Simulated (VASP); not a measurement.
Input:

```yaml
crystal:
  lattice:
    - [3.70429, 0.00000, 0.00000]
    - [-1.85215, 3.20801, 0.00000]
    - [0.00000, 0.00000, 5.81632]
  atoms:
    - { symbol: V, position: [0.00000, 0.00000, 0.00000] }
    - { symbol: Br, position: [0.33333, 0.66667, 0.24220] }
    - { symbol: Br, position: [0.66667, 0.33333, 0.75780] }
```

Method: LDA (Ceperley-Alder, Perdew-Zunger), VASP's LDA PAW potentials (set 64) (plane waves; VASP). Numerical set-up: 400 eV cut-off, 8×8×5 Γ-centred mesh, tetrahedra with Blöchl corrections, potentials V_sv Br.

The cores are frozen, which limits the accuracy of field gradients. The run has a spin-polarised start. Other spin orders were not tried in this run.

Q: Give the principal components of the electric field gradient (V/Å²) and the asymmetry η at each nucleus.

A: 
```tsv
atom	Vxx	Vyy	Vzz	η
V1	-5.1	-5.1	10.2	0.00
Br2	24.9	24.9	-49.7	0.00
Br3	24.9	24.9	-49.7	0.00
```

The structure comes from a computed database's VBr2 entry (P-3m1); how it stands against other phases isn't given here. It was relaxed first, which changed the volume by -15 %.
